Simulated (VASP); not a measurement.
# BaCd2As2: structure and properties in VASP, part 2 of 4

What structure does BaCd2As2 take at this level, and what are its properties? The start is a computed cell from the Materials Project.

VASP 6.6.1, plane waves and PAW; the level of theory is named at each step.

Still holding for the runs below: The gap is under twice the smearing width, so the edge states are partly filled and the run can't tell a small gap from a semimetal.

So far, gap on the k-mesh (eV): step 2 (relaxing cell and atoms (AM05)) 0.243. The relaxed cell has a = 4.515, c = 7.646 Å (conventional setting).

### Step 3. Second relaxation

Level of this step: AM05; plane waves and PAW (Ba_sv, Cd, As) (VASP).

The basis stayed that of the start cell while the cell moved. A rerun from the cell reached resets it; the error of the finite cutoff stays.

The input, INCAR:

```
SYSTEM = BaCd2As2
PREC = Accurate
ENCUT = 400
EDIFF = 1E-06
NELM = 100
ISMEAR = 1
SIGMA = 0.2
LREAL = .FALSE.
ALGO = Normal
GGA = AM
NBANDS = 28
LORBIT = 11
LWAVE = .FALSE.
LCHARG = .FALSE.
KPAR = 4
IBRION = 2
NSW = 60
ISIF = 3
EDIFFG = -0.01
```

The input, POSCAR:

```
BaCd2As2
1.0
    4.5150711272      0.0000000000      0.0000000000
   -2.2575355636      3.9101662960      0.0000000000
    0.0000000000      0.0000000000      7.6456932123
Ba Cd As
1 2 2
Direct
    0.0000000000      0.0000000000      0.0000000000
    0.6666666700      0.3333333300      0.3707451308
    0.3333333300      0.6666666700      0.6292548692
    0.6666666700      0.3333333300      0.7371138674
    0.3333333300      0.6666666700      0.2628861326
```

The input, KPOINTS:

```
Automatic mesh
0
Gamma
5 5 3
0 0 0
```

Potentials, in the order of the species: Ba_sv, Cd and As (PBE family, release 64).

The run is started by

```bash
mpirun -np 4 vasp_std
```

Log:

```text
[banner, memory and clock lines left out]
running    4 mpi-ranks, on    1 nodes
 distrk:  each k-point on    1 cores,    4 groups
 distr:  one band on    1 cores,    1 groups

 POSCAR found type information on POSCAR BaCdAs
 POSCAR found :  3 types and       5 ions
 [... a notice as in an earlier step ...]

 LDA part: xc-table for (Slater+PW92), standard interpolation
 POSCAR, INCAR and KPOINTS ok, starting setup
 FFT: planning ... GRIDC
 FFT: planning ... GRID_SOFT
 FFT: planning ... GRID
 WAVECAR not read
 entering main loop
       N       E                     dE             d eps       ncg     rms          rms(c)
DAV:   1     0.251730740500E+03    0.25173E+03   -0.17989E+04   672   0.116E+03
DAV:   2    -0.191784213423E+01   -0.25365E+03   -0.24555E+03   748   0.297E+02
DAV:   3    -0.177086841945E+02   -0.15791E+02   -0.15688E+02   840   0.741E+01
DAV:   4    -0.180218558929E+02   -0.31317E+00   -0.31287E+00   936   0.818E+00
DAV:   5    -0.180271369626E+02   -0.52811E-02   -0.52807E-02   856   0.868E-01    0.770E+00
DAV:   6    -0.165484931245E+02    0.14786E+01   -0.44657E+00   772   0.161E+01    0.646E+00
DAV:   7    -0.165052034471E+02    0.43290E-01   -0.90866E-01   768   0.422E+00    0.356E+00
DAV:   8    -0.165053579329E+02   -0.15449E-03   -0.79695E-02   772   0.255E+00    0.520E-01
DAV:   9    -0.165048707335E+02    0.48720E-03   -0.15517E-02   816   0.113E+00    0.137E-01
DAV:  10    -0.165055231737E+02   -0.65244E-03   -0.19963E-03   776   0.246E-01    0.714E-02
DAV:  11    -0.165057330370E+02   -0.20986E-03   -0.34201E-04   828   0.958E-02    0.280E-02
DAV:  12    -0.165058218331E+02   -0.88796E-04   -0.11927E-04   712   0.498E-02    0.141E-02
DAV:  13    -0.165058296051E+02   -0.77720E-05   -0.13299E-05   828   0.171E-02    0.479E-03
DAV:  14    -0.165058303099E+02   -0.70480E-06   -0.20710E-06   544   0.722E-03
   1 F= -.16505830E+02 E0= -.16506000E+02  d E =-.165058E+02
 curvature:   0.00 expect dE= 0.000E+00 dE for cont linesearch  0.000E+00
 trial: gam= 0.00000 g(F)=  0.363E-06 g(S)=  0.577E-04 ort = 0.000E+00 (trialstep = 0.100E+01)
 search vector abs. value=  0.581E-04
 bond charge predicted
       N       E                     dE             d eps       ncg     rms          rms(c)
DAV:   1    -0.165064480912E+02   -0.61849E-03   -0.13998E-02   696   0.106E+00    0.176E-01
DAV:   2    -0.165059184548E+02    0.52964E-03   -0.16049E-03   768   0.430E-01    0.587E-02
DAV:   3    -0.165058621758E+02    0.56279E-04   -0.14388E-04   808   0.872E-02    0.494E-02
DAV:   4    -0.165058525506E+02    0.96252E-05   -0.44923E-05   932   0.378E-02    0.625E-03
DAV:   5    -0.165058520459E+02    0.50471E-06   -0.97830E-06   804   0.294E-02
   2 F= -.16505852E+02 E0= -.16506033E+02  d E =-.217360E-04
 trial-energy change:   -0.000022  1 .order   -0.000013   -0.000058    0.000032
 step:   0.7521(harm=  0.6420)  dis= 0.00005  next Energy=   -16.505856 (dE=-0.256E-04)
 reached required accuracy - stopping structural energy minimisation
```

Run time: 17 s. Hardware: 4 MPI ranks of Intel Xeon 6975P-C (Granite Rapids), shared host; peak memory 0.77 GiB.

Parts of OUTCAR (step 3):

```text
  LATTYP: Found a hexagonal cell.
 ALAT       =     4.5150711272
 C/A-ratio  =     1.6933715986

The static configuration has the point symmetry D_3d.

 Found     12 irreducible k-points:

   dimension x,y,z NGX =    30 NGY =   30 NGZ =   50
   dimension x,y,z NGXF=    60 NGYF=   60 NGZF=  100

   ENCUT  =  400.0 eV  29.40 Ry    5.42 a.u.   7.36  7.36 12.47*2*pi/ulx,y,z

   NELECT =      44.0000    total number of electrons

 E-fermi :   2.9873

 k-point     1 :       0.0000    0.0000    0.0000
  band No.  band energies     occupation
    ...
     18       1.5977      2.00000
     19       1.5977      2.00000
     20       2.7279      2.06946
     21       2.8564      1.88601
     22       2.8564      1.88601
     23       3.1023      0.18306
     24       3.3148     -0.04266
     25       4.7684     -0.00000
     26       5.4816     -0.00000
     27       5.4816     -0.00000
    ...

 k-point     2 :       0.2000    0.0000    0.0000
  band No.  band energies     occupation
    ...
     18       0.1072      2.00000
     19       0.9095      2.00000
     20       1.3968      2.00000
     21       2.1480      2.00000
     22       2.2295      2.00000
     23       4.2392     -0.00000
     24       4.3640     -0.00000
     25       5.4913     -0.00000
     26       6.0448     -0.00000
     27       6.2056     -0.00000
    ...

  Total        0.0295955      0.0295955      0.0206881      0.0000000      0.0000000      0.0000000
  in kB        0.3517241      0.3517241      0.2458659      0.0000000      0.0000000      0.0000000
  external PRESSURE =       0.3164380 kB  Pullay stress =       0.0000000 kB

  energy-cutoff  :      400.00
  volume of cell :      134.81
      direct lattice vectors                 reciprocal lattice vectors
     4.513536312  0.000000000  0.000000000     0.221555767  0.127915282  0.000000000
    -2.256768156  3.908837107 -0.000000000    -0.000000000  0.255830564  0.000000000
     0.000000000  0.000000000  7.641331068    -0.000000000  0.000000000  0.130867252

 POSITION                                       TOTAL-FORCE (eV/Angst)
 -----------------------------------------------------------------------------------
      0.00000      0.00000      0.00000        -0.000000      0.000000      0.000000
      2.25677      1.30295      2.83306        -0.000000      0.000000     -0.000237
     -0.00000      2.60589      4.80828         0.000000      0.000000      0.000237
      2.25677      1.30295      5.63247         0.000000      0.000000      0.003343
     -0.00000      2.60589      2.00886        -0.000000      0.000000     -0.003343
 -----------------------------------------------------------------------------------
    total drift:                                0.000000      0.000000      0.000000

  FREE ENERGIE OF THE ION-ELECTRON SYSTEM (eV)
  ---------------------------------------------------
  free  energy   TOTEN  =       -16.5058520459 eV

  energy  without entropy=      -16.5063957029  energy(sigma->0) =      -16.50603326

 total charge
# of ion       s       p       d       tot
------------------------------------------
    1        2.009   5.591   0.344   7.945
    2        0.470   0.327   9.516  10.313
    3        0.470   0.327   9.516  10.313
    4        1.220   1.550   0.016   2.786
    5        1.220   1.550   0.016   2.786
--------------------------------------------------
tot          5.388   9.346  19.409  34.144

[... 4 parts as in an earlier step ...]

[... 6 further parts left out ...]
```

CONTCAR:

```
BaCd2As2
   1.00000000000000
     4.5135363115334783    0.0000000000000000    0.0000000000000000
    -2.2567681557667392    3.9088371066427157   -0.0000000000000000
     0.0000000000000000    0.0000000000000000    7.6413310683005431
  Ba              Cd              As
     1     2     2
Direct
     0.0000000000000000    0.0000000000000000    0.0000000000000000
     0.6666666699999979    0.3333333300000021    0.3707542472596901
     0.3333333300000021    0.6666666699999979    0.6292457527403099
     0.6666666699999979    0.3333333300000021    0.7371056936479022
     0.3333333300000021    0.6666666699999979    0.2628943063520978
```

Little changed from the start: no atom moved by 0.005 Å and no cell edge by 0.1 %.

Numbers from this step:

* Fermi energy: 2.987 eV
* pressure: 0.03164 GPa
* SCF cycles over all ionic steps: 19
* gap on the k-mesh: 0.2459 eV
* least direct gap on the k-mesh: 0.2459 eV

It ends with a largest force of 0.003 eV/Å and a pressure of 0.03 GPa. The volume moved by only 0.12 %, so the volume is settled.

### Step 4. Density, ELF and potential (AM05)

The relaxed cell gets a fresh self-consistent run, on a basis set for its own volume, to fix the density and to check the remaining stress.

INCAR: that of step 3 with these lines changed.

```diff
@@ -13,7 +13,5 @@
 LWAVE = .FALSE.
-LCHARG = .FALSE.
-KPAR = 4
-IBRION = 2
-NSW = 60
-ISIF = 3
-EDIFFG = -0.01
+LCHARG = .TRUE.
+ISIF = 2
+LELF = .TRUE.
+LVHAR = .TRUE.
```

The input, POSCAR:

```
BaCd2As2
1.0
    4.5135363115      0.0000000000      0.0000000000
   -2.2567681558      3.9088371066      0.0000000000
    0.0000000000      0.0000000000      7.6413310683
Ba Cd As
1 2 2
Direct
    0.0000000000      0.0000000000      0.0000000000
    0.6666666700      0.3333333300      0.3707542473
    0.3333333300      0.6666666700      0.6292457527
    0.6666666700      0.3333333300      0.7371056936
    0.3333333300      0.6666666700      0.2628943064
```

KPOINTS is that of step 3.

The run is started by

```bash
mpirun -np 4 vasp_std
```

Log:

```text
[banner, memory and clock lines left out]
running    4 mpi-ranks, on    1 nodes
 distrk:  each k-point on    4 cores,    1 groups
 distr:  one band on    1 cores,    4 groups

 POSCAR found type information on POSCAR BaCdAs
 POSCAR found :  3 types and       5 ions
 [... a notice as in an earlier step ...]

 LDA part: xc-table for (Slater+PW92), standard interpolation
 POSCAR, INCAR and KPOINTS ok, starting setup
 FFT: planning ... GRIDC
 FFT: planning ... GRID_SOFT
 FFT: planning ... GRID
 WAVECAR not read
 entering main loop
       N       E                     dE             d eps       ncg     rms          rms(c)
DAV:   1     0.248652902521E+03    0.24865E+03   -0.17819E+04   672   0.116E+03
DAV:   2    -0.236266280872E+01   -0.25102E+03   -0.24408E+03   744   0.299E+02
DAV:   3    -0.177243621579E+02   -0.15362E+02   -0.15230E+02   848   0.720E+01
DAV:   4    -0.180233593527E+02   -0.29900E+00   -0.29821E+00   928   0.750E+00
DAV:   5    -0.180297316413E+02   -0.63723E-02   -0.63700E-02   856   0.854E-01    0.772E+00
DAV:   6    -0.165488459610E+02    0.14809E+01   -0.44836E+00   772   0.161E+01    0.648E+00
DAV:   7    -0.165051926731E+02    0.43653E-01   -0.90507E-01   768   0.423E+00    0.356E+00
DAV:   8    -0.165052350327E+02   -0.42360E-04   -0.78885E-02   760   0.254E+00    0.519E-01
DAV:   9    -0.165047667227E+02    0.46831E-03   -0.15269E-02   820   0.112E+00    0.139E-01
DAV:  10    -0.165054244402E+02   -0.65772E-03   -0.19919E-03   776   0.246E-01    0.724E-02
DAV:  11    -0.165056347532E+02   -0.21031E-03   -0.34667E-04   824   0.963E-02    0.275E-02
DAV:  12    -0.165057225343E+02   -0.87781E-04   -0.11819E-04   724   0.497E-02    0.142E-02
DAV:  13    -0.165057305728E+02   -0.80385E-05   -0.13704E-05   820   0.166E-02    0.455E-03
DAV:  14    -0.165057312004E+02   -0.62765E-06   -0.19555E-06   552   0.737E-03
   1 F= -.16505731E+02 E0= -.16505912E+02  d E =0.542095E-03
```

It took 8.2 s on 4 MPI ranks; peak memory 0.52 GiB; 25 s of CPU time.

Parts of OUTCAR (step 4):

```text
  LATTYP: Found a hexagonal cell.
 ALAT       =     4.5135363115
 C/A-ratio  =     1.6929809668

The static configuration has the point symmetry D_3d.

 Found     12 irreducible k-points:

   ENCUT  =  400.0 eV  29.40 Ry    5.42 a.u.   7.36  7.36 12.46*2*pi/ulx,y,z

   NELECT =      44.0000    total number of electrons

 E-fermi :   2.9872

 k-point     1 :       0.0000    0.0000    0.0000
  band No.  band energies     occupation
    ...
     18       1.5977      2.00000
     19       1.5977      2.00000
     20       2.7278      2.06947
     21       2.8563      1.88575
     22       2.8563      1.88574
     23       3.1020      0.18376
     24       3.3148     -0.04262
     25       4.7683     -0.00000
     26       5.4817     -0.00000
     27       5.4817     -0.00000
    ...

 k-point     2 :       0.2000    0.0000    0.0000
  band No.  band energies     occupation
    ...
     18       0.1072      2.00000
     19       0.9095      2.00000
     20       1.3968      2.00000
     21       2.1480      2.00000
     22       2.2295      2.00000
     23       4.2391     -0.00000
     24       4.3639     -0.00000
     25       5.4912     -0.00000
     26       6.0448     -0.00000
     27       6.2056     -0.00000
    ...

  Total        0.0155672      0.0155672      0.0075209     -0.0000000      0.0000000      0.0000000
  in kB        0.1850073      0.1850073      0.0893815     -0.0000000      0.0000000      0.0000000
  external PRESSURE =       0.1531320 kB  Pullay stress =       0.0000000 kB

  energy-cutoff  :      400.00
  volume of cell :      134.81
      direct lattice vectors                 reciprocal lattice vectors
     4.513536312  0.000000000  0.000000000     0.221555767  0.127915282  0.000000000
    -2.256768156  3.908837107  0.000000000     0.000000000  0.255830564  0.000000000
     0.000000000  0.000000000  7.641331068     0.000000000  0.000000000  0.130867252

 POSITION                                       TOTAL-FORCE (eV/Angst)
 -----------------------------------------------------------------------------------
      0.00000      0.00000      0.00000         0.000000      0.000000      0.000000
      2.25677      1.30295      2.83306        -0.000000     -0.000000     -0.000364
     -0.00000      2.60589      4.80828         0.000000      0.000000      0.000364
      2.25677      1.30295      5.63247        -0.000000      0.000000      0.003488
     -0.00000      2.60589      2.00886        -0.000000     -0.000000     -0.003488
 -----------------------------------------------------------------------------------
    total drift:                               -0.000000      0.000000     -0.000000

  FREE ENERGIE OF THE ION-ELECTRON SYSTEM (eV)
  ---------------------------------------------------
  free  energy   TOTEN  =       -16.5057312004 eV

  energy  without entropy=      -16.5062732954  energy(sigma->0) =      -16.50591190

 total charge
# of ion       s       p       d       tot
------------------------------------------
    1        2.009   5.591   0.344   7.945
    2        0.470   0.327   9.516  10.313
    3        0.470   0.327   9.516  10.313
    4        1.220   1.550   0.016   2.786
    5        1.220   1.550   0.016   2.786
--------------------------------------------------
tot          5.388   9.346  19.409  34.143

[... 5 parts as in an earlier step ...]

[... 5 further parts left out ...]
```

This step gave:

```yaml
scf_cycles: 14
pressure: 0.01531 GPa
gap_on_the_k_mesh: 0.2457 eV
least_direct_gap_on_the_k_mesh: 0.2457 eV
```

Valence electrons inside each PAW sphere by angular momentum. Sphere charges, by row:

```csv
atom,s (e),p (e),d (e),tot (e)
Ba1,2.009,5.591,0.344,7.945
Cd2,0.47,0.327,9.516,10.31
Cd3,0.47,0.327,9.516,10.31
As4,1.22,1.55,0.016,2.786
As5,1.22,1.55,0.016,2.786
```

Valence density in the ac plane at fractional y = 0.333, with atoms of Cd and As within 0.2 Å of it. It is the smooth field of the valence electrons, not physical close to the nuclei.

Ten steps, logarithmic in the rise over the least value, from '0' (-0.1 e/Å³) to '9' (8.3 e/Å³), each cell a mean:
```
33333222222222
23332223333322
22222233444332
22222334444433
22222344444443
32223344302443
33233344423443
33333344444443
33333334444433
22222233333332
22222233333332
22222234555432
22222235787643
22222347999753
33333347999753
33333346888643
33333334566433
33333333343333
33333222222222
23332222222222
23332222222222
23333222222222
33333222222222
```
Columns run along a (4.5 Å), rows up along c (7.6 Å). Atoms in or near the plane, at fractional coordinates: Cd at (0.67, 0.37), As at (0.67, 0.74).

ELF in the ac plane at fractional y = 0.333, with atoms of Cd and As within 0.2 Å of it. It is the smooth field of the valence electrons, not physical close to the nuclei.

Ten even steps from '0' (0.00) to '9' (0.86), each cell a mean:
```
24542112555311
12221125888631
10101258999963
21002589999986
42113799988998
42124799756998
42223699756897
32222589888986
22222468888874
22222245666543
11111122222222
11111112222221
12222222211221
23333222000122
35554222000122
46665322100222
57776422333223
56766432222223
44444322222223
22222111111111
11211000000000
13331000000000
24542100121000
```
Columns run along a (4.5 Å), rows up along c (7.6 Å). Atoms in or near the plane, at fractional coordinates: Cd at (0.67, 0.37), As at (0.67, 0.74).

Electrostatic potential energy in the ac plane at fractional y = 0.333, with atoms of Cd and As within 0.2 Å of it. With pseudopotentials it is smooth inside the atoms' cores, unlike the true potential.

Ten even steps from '_' (-37 eV) to '@' (3 eV), each cell a mean:
```
%%%%%%%%%%@@@@@@@@@@@@@@@@@@
@@%%%%%%%%@@@@@@@@@@@@@@@@@@
@@@@@@@@@@@@@@@@%%%%%%@@@@@@
@@@@@@@@@@@@@@##--::::**%%@@
@@@@@@@@@@@@%%--______..##@@
@@@@@@@@@@@@##..__++::__++@@
@@@@@@@@@@@@##..__::____**@@
@@@@@@@@@@@@%%++______==%%@@
@@@@@@@@@@@@@@%%**++**%%@@@@
@@@@@@@@@@@@@@@@@@%%%%@@@@@@
@@@@@@@@@@@@@@@@%%%%%%@@@@@@
@@@@@@@@@@@@@@%%##**####%%@@
@@@@@@@@@@@@%%****++****##@@
@@@@@@@@@@@@##**++++++**##%%
@@@@@@@@@@@@##**++++++**##%%
@@@@@@@@@@@@##**++++++**##@@
@@@@@@@@@@@@%%##******##%%@@
@@@@@@@@@@@@@@@@%%%%%%%%@@@@
@@@@@@@@@@@@@@@@@@@@@@@@@@@@
@@@@@@@@@@@@@@@@@@@@@@@@@@@@
@@%%%%%%@@@@@@@@@@@@@@@@@@@@
%%%%%%%%%%@@@@@@@@@@@@@@@@@@
%%%%##%%%%@@@@@@@@@@@@@@@@@@
```
Columns run along a (4.5 Å; values clipped at the 3rd and 97th percentile), rows up along c (7.6 Å). Atoms in or near the plane, at fractional coordinates: Cd at (0.67, 0.37), As at (0.67, 0.74).

In this run the pressure is 0.02 GPa, small enough to go on.

(Part 2 of 4 ends here.)

[Lines on the potential files, build, host, timing and source positions are cut from VASP's logs without a mark.]

[Logs are printed without paths, hosts, clocks, repeated set-up lines and the standing remarks that a program may print on its own settings, such as how far it seeks lower states.]

[Hosts, paths, dates, database ids (printed as entryN), source tags and the programs' standing remarks are cut or masked in the printed files.]

[A measured line is paired with the nearest computed mode of its activity, which favours agreement.]

[In band tables of VASP the shares of atoms and orbitals are scaled to a sum of 1 inside the atoms' spheres.]
